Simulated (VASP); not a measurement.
Method: PBEsol GGA, VASP's PBE PAW potentials (set 64) (plane waves; VASP 6.6.1).

The input files of a VASP run:

File KPOINTS:
```
Automatic mesh
0
Gamma
9 9 9
0 0 0
```

### INCAR
```
SYSTEM = TiO2
PREC = Accurate
ENCUT = 620
EDIFF = 1E-6
NELM = 100
ALGO = Normal
LREAL = .FALSE.
LASPH = .TRUE.
ISMEAR = 0
SIGMA = 0.05
GGA = PS
LMAXMIX = 4
LWAVE = .FALSE.
LCHARG = .FALSE.
IBRION = 2
ISIF = 4
NSW = 40
EDIFFG = -0.005
```

File POSCAR:
```
TiO2
1.0
 -1.8096101762   1.8096101762   4.5669879017
  1.8096101762  -1.8096101762   4.5669879017
  1.8096101762   1.8096101762  -4.5669879017
Ti O
2 4
Cartesian
 -0.0000000000   1.8096101762   2.2834939509
  0.0000000000   0.0000000000   0.0000000000
  0.0000000000   1.8096101762   0.3832363866
 -0.0000000000   0.0000000000   7.2337182392
 -0.0000000000   0.0000000000   1.9002575642
 -0.0000000000   1.8096101762   4.1837515151
```

POTCAR, in this order: Ti_sv O (PBE.64 set). Program: vasp_std.

The resulting files:

OSZICAR:
```
...
DAV:  11    -0.553702916929E+02    0.11031E-02   -0.85068E-03  5412   0.619E-01    0.722E-02
DAV:  12    -0.553703874450E+02   -0.95752E-04   -0.72323E-04  5588   0.227E-01    0.424E-02
DAV:  13    -0.553703812215E+02    0.62236E-05   -0.79320E-05  5716   0.617E-02    0.935E-03
DAV:  14    -0.553703826410E+02   -0.14195E-05   -0.96741E-06  5456   0.327E-02    0.109E-02
DAV:  15    -0.553703818496E+02    0.79141E-06   -0.48829E-06  4408   0.265E-02
   1 F= -.55370382E+02 E0= -.55370382E+02  d E =-.553704E+02
       N       E                     dE             d eps       ncg     rms          rms(c)
DAV:   1    -0.553854798620E+02   -0.15097E-01   -0.40723E+01  4200   0.422E+01    0.146E+00
DAV:   2    -0.554382857289E+02   -0.52806E-01   -0.83256E-01  4840   0.708E+00    0.110E+00
DAV:   3    -0.554251471881E+02    0.13139E-01   -0.34022E-02  5584   0.184E+00    0.726E-01
DAV:   4    -0.554190711555E+02    0.60760E-02   -0.26058E-02  4916   0.150E+00    0.177E-01
DAV:   5    -0.554188967898E+02    0.17437E-03   -0.70629E-03  4808   0.793E-01    0.729E-02
DAV:   6    -0.554189053352E+02   -0.85453E-05   -0.27103E-04  5068   0.162E-01    0.439E-02
DAV:   7    -0.554188809557E+02    0.24379E-04   -0.88786E-05  4640   0.939E-02    0.783E-03
DAV:   8    -0.554188817791E+02   -0.82342E-06   -0.22458E-05  4304   0.353E-02    0.423E-03
DAV:   9    -0.554188816800E+02    0.99129E-07   -0.83628E-07  2620   0.871E-03
   2 F= -.55418882E+02 E0= -.55418882E+02  d E =-.484998E-01
       N       E                     dE             d eps       ncg     rms          rms(c)
DAV:   1    -0.554223158115E+02   -0.34340E-02   -0.23443E+00  4200   0.101E+01    0.324E-01
DAV:   2    -0.554247638628E+02   -0.24481E-02   -0.40560E-02  4780   0.161E+00    0.240E-01
DAV:   3    -0.554239499054E+02    0.81396E-03   -0.15236E-03  5148   0.372E-01    0.111E-01
DAV:   4    -0.554238509634E+02    0.98942E-04   -0.70634E-04  5096   0.222E-01    0.218E-02
DAV:   5    -0.554238541990E+02   -0.32356E-05   -0.10106E-04  4604   0.821E-02    0.152E-02
DAV:   6    -0.554238535526E+02    0.64649E-06   -0.50527E-06  4452   0.193E-02
   3 F= -.55423854E+02 E0= -.55423854E+02  d E =-.534717E-01
       N       E                     dE             d eps       ncg     rms          rms(c)
DAV:   1    -0.555633282217E+02   -0.13947E+00   -0.25414E+01  4200   0.439E+01    0.262E+00
DAV:   2    -0.555444497146E+02    0.18879E-01   -0.10208E+00  5080   0.800E+00    0.145E+00
DAV:   3    -0.555024450926E+02    0.42005E-01   -0.94599E-02  5076   0.320E+00    0.500E-01
DAV:   4    -0.554997991514E+02    0.26459E-02   -0.18452E-02  5516   0.129E+00    0.102E-01
DAV:   5    -0.554998649062E+02   -0.65755E-04   -0.11545E-03  4976   0.319E-01    0.596E-02
DAV:   6    -0.554998757790E+02   -0.10873E-04   -0.78137E-05  5344   0.865E-02    0.114E-02
DAV:   7    -0.554998770262E+02   -0.12472E-05   -0.87001E-06  5000   0.244E-02    0.662E-03
DAV:   8    -0.554998774486E+02   -0.42243E-06   -0.96217E-07  2752   0.111E-02
   4 F= -.55499877E+02 E0= -.55499877E+02  d E =-.760239E-01
       N       E                     dE             d eps       ncg     rms          rms(c)
DAV:   1    -0.558433744601E+02   -0.34350E+00   -0.10407E+02  4200   0.892E+01    0.552E+00
DAV:   2    -0.557832534977E+02    0.60121E-01   -0.46440E+00  5016   0.166E+01    0.310E+00
DAV:   3    -0.556200029968E+02    0.16325E+00   -0.49913E-01  5148   0.684E+00    0.156E+00
DAV:   4    -0.555798087007E+02    0.40194E-01   -0.11352E-01  5632   0.363E+00    0.223E-01
DAV:   5    -0.555809503421E+02   -0.11416E-02   -0.13800E-02  5072   0.951E-01    0.129E-01
DAV:   6    -0.555809317049E+02    0.18637E-04   -0.74425E-04  5476   0.257E-01    0.578E-02
DAV:   7    -0.555809454967E+02   -0.13792E-04   -0.74196E-05  5140   0.898E-02    0.736E-03
DAV:   8    -0.555809465172E+02   -0.10205E-05   -0.61826E-06  4844   0.242E-02    0.300E-03
DAV:   9    -0.555809466191E+02   -0.10189E-06   -0.40123E-07  2748   0.634E-03
   5 F= -.55580947E+02 E0= -.55580947E+02  d E =-.157093E+00
       N       E                     dE             d eps       ncg     rms          rms(c)
DAV:   1    -0.555917224693E+02   -0.10776E-01   -0.32412E+00  4200   0.157E+01    0.963E-01
DAV:   2    -0.555881943350E+02    0.35281E-02   -0.13148E-01  4900   0.292E+00    0.536E-01
DAV:   3    -0.555823268956E+02    0.58674E-02   -0.12256E-02  5076   0.116E+00    0.166E-01
DAV:   4    -0.555820689520E+02    0.25794E-03   -0.22495E-03  5372   0.450E-01    0.370E-02
DAV:   5    -0.555820736613E+02   -0.47092E-05   -0.15083E-04  5124   0.117E-01    0.221E-02
DAV:   6    -0.555820755405E+02   -0.18792E-05   -0.10690E-05  5076   0.348E-02    0.429E-03
DAV:   7    -0.555820755819E+02   -0.41377E-07   -0.98013E-07  2816   0.922E-03
   6 F= -.55582076E+02 E0= -.55582076E+02  d E =-.158222E+00
       N       E                     dE             d eps       ncg     rms          rms(c)
DAV:   1    -0.555826664511E+02   -0.59091E-03   -0.14941E-01  4208   0.337E+00    0.206E-01
DAV:   2    -0.555824926874E+02    0.17376E-03   -0.59767E-03  4800   0.625E-01    0.115E-01
DAV:   3    -0.555822149055E+02    0.27778E-03   -0.55018E-04  4888   0.248E-01    0.275E-02
DAV:   4    -0.555822121591E+02    0.27464E-05   -0.82492E-05  5312   0.829E-02    0.784E-03
DAV:   5    -0.555822120207E+02    0.13839E-06   -0.49549E-06  4524   0.213E-02
   7 F= -.55582212E+02 E0= -.55582212E+02  d E =-.158358E+00
       N       E                     dE             d eps       ncg     rms          rms(c)
DAV:   1    -0.555659737813E+02    0.16238E-01   -0.86789E+00  4352   0.187E+01    0.543E-01
DAV:   2    -0.555807043330E+02   -0.14731E-01   -0.16483E-01  4968   0.284E+00    0.389E-01
DAV:   3    -0.555799178768E+02    0.78646E-03   -0.61750E-03  5696   0.619E-01    0.308E-01
DAV:   4    -0.555792390599E+02    0.67882E-03   -0.32068E-03  4724   0.454E-01    0.403E-02
DAV:   5    -0.555792648778E+02   -0.25818E-04   -0.63790E-04  4572   0.197E-01    0.290E-02
DAV:   6    -0.555792689013E+02   -0.40235E-05   -0.22728E-05  5052   0.349E-02    0.161E-02
DAV:   7    -0.555792626309E+02    0.62704E-05   -0.20590E-05  4052   0.409E-02    0.182E-03
DAV:   8    -0.555792629969E+02   -0.36594E-06   -0.39227E-06  3780   0.135E-02
   8 F= -.55579263E+02 E0= -.55579263E+02  d E =0.294902E-02
       N       E                     dE             d eps       ncg     rms          rms(c)
DAV:   1    -0.555791060975E+02    0.15653E-03   -0.33321E+00  4200   0.116E+01    0.309E-01
DAV:   2    -0.555845238652E+02   -0.54178E-02   -0.58899E-02  4892   0.172E+00    0.240E-01
DAV:   3    -0.555842995082E+02    0.22436E-03   -0.20519E-03  5784   0.299E-01    0.174E-01
DAV:   4    -0.555841128714E+02    0.18664E-03   -0.12742E-03  5168   0.281E-01    0.298E-02
DAV:   5    -0.555840999960E+02    0.12875E-04   -0.26818E-04  4560   0.129E-01    0.176E-02
DAV:   6    -0.555841007440E+02   -0.74803E-06   -0.86915E-06  4568   0.203E-02
   9 F= -.55584101E+02 E0= -.55584101E+02  d E =-.188872E-02
       N       E                     dE             d eps       ncg     rms          rms(c)
DAV:   1    -0.555840991950E+02    0.80094E-06   -0.47036E-04  3840   0.137E-01    0.399E-03
DAV:   2    -0.555840997747E+02   -0.57965E-06   -0.71675E-06  4424   0.206E-02
  10 F= -.55584100E+02 E0= -.55584100E+02  d E =-.188775E-02
       N       E                     dE             d eps       ncg     rms          rms(c)
DAV:   1    -0.555841500382E+02   -0.50843E-04   -0.99106E-03  4200   0.874E-01    0.545E-02
DAV:   2    -0.555841350800E+02    0.14958E-04   -0.40033E-04  4748   0.164E-01    0.305E-02
DAV:   3    -0.555841155224E+02    0.19558E-04   -0.39237E-05  4904   0.664E-02    0.740E-03
DAV:   4    -0.555841152646E+02    0.25776E-06   -0.58525E-06  4508   0.224E-02
  11 F= -.55584115E+02 E0= -.55584115E+02  d E =-.154900E-04
```

File OUTCAR:
```
------------------------ aborting loop because EDIFF is reached ----------------------------------------
  FORCE on cell =-STRESS in cart. coord.  units (eV):
  Direction    XX          YY          ZZ          XY          YZ          ZX
  --------------------------------------------------------------------------------------
  Total        9.6352445      9.6352445      9.6403123      0.0000000     -0.0000000      0.0000000
  in kB      258.0556714    258.0556714    258.1914002      0.0000000     -0.0000000      0.0000000
  external PRESSURE =     258.1009143 kB  Pullay stress =       0.0000000 kB
  volume of cell :       59.82
      direct lattice vectors                 reciprocal lattice vectors
    -1.863203773  1.863203773  4.308034879     0.000000000  0.268354974  0.116062199
     1.863203773 -1.863203773  4.308034879     0.268354974  0.000000000  0.116062199
     1.863203773  1.863203773 -4.308034879     0.268354974  0.268354974  0.000000000
 POSITION                                       TOTAL-FORCE (eV/Angst)
 -----------------------------------------------------------------------------------
      0.00000      1.86320      2.15402         0.000000      0.000000      0.000000
      0.00000      0.00000      0.00000         0.000000      0.000000      0.000000
     -0.00000      1.86320      0.23534         0.000000     -0.000000      0.002288
      0.00000      0.00000      6.69739        -0.000000      0.000000      0.002288
      0.00000      0.00000      1.91868        -0.000000      0.000000     -0.002288
      0.00000      1.86320      4.07270         0.000000     -0.000000     -0.002288
 -----------------------------------------------------------------------------------
    total drift:                                0.000000      0.000000      0.000000
  FREE ENERGIE OF THE ION-ELECTRON SYSTEM (eV)
  ---------------------------------------------------
  free  energy   TOTEN  =       -55.5841152646 eV

  energy  without entropy=      -55.5841152646  energy(sigma->0) =      -55.58411526

 reached required accuracy - stopping structural energy minimisation
```
(Selected blocks of OUTCAR.)

File CONTCAR:
```
TiO2
   1.00000000000000
    -1.8632037729219446    1.8632037729219446    4.3080348792576588
     1.8632037729219446   -1.8632037729219446    4.3080348792576588
     1.8632037729219446    1.8632037729219446   -4.3080348792576588
  Ti              O
     2     4
Direct
     0.7500000000000000    0.2500000000000000    0.5000000000000000
     0.0000000000000000    0.0000000000000000    0.0000000000000000
     0.5273135071736021    0.0273135071736021    0.5000000000000000
     0.7773135071736021    0.7773135071736021    0.0000000000000000
     0.2226864928263979    0.2226864928263979    0.0000000000000000
     0.9726864928263979    0.4726864928263979    0.5000000000000000
```

The compound is TiO2 in the anatase structure, one of several forms; rutile is the usual stable one. This cell is one point of a volume scan, at 0.88 of the reference volume. Symmetry was kept, so distortions that lower it aren't found.
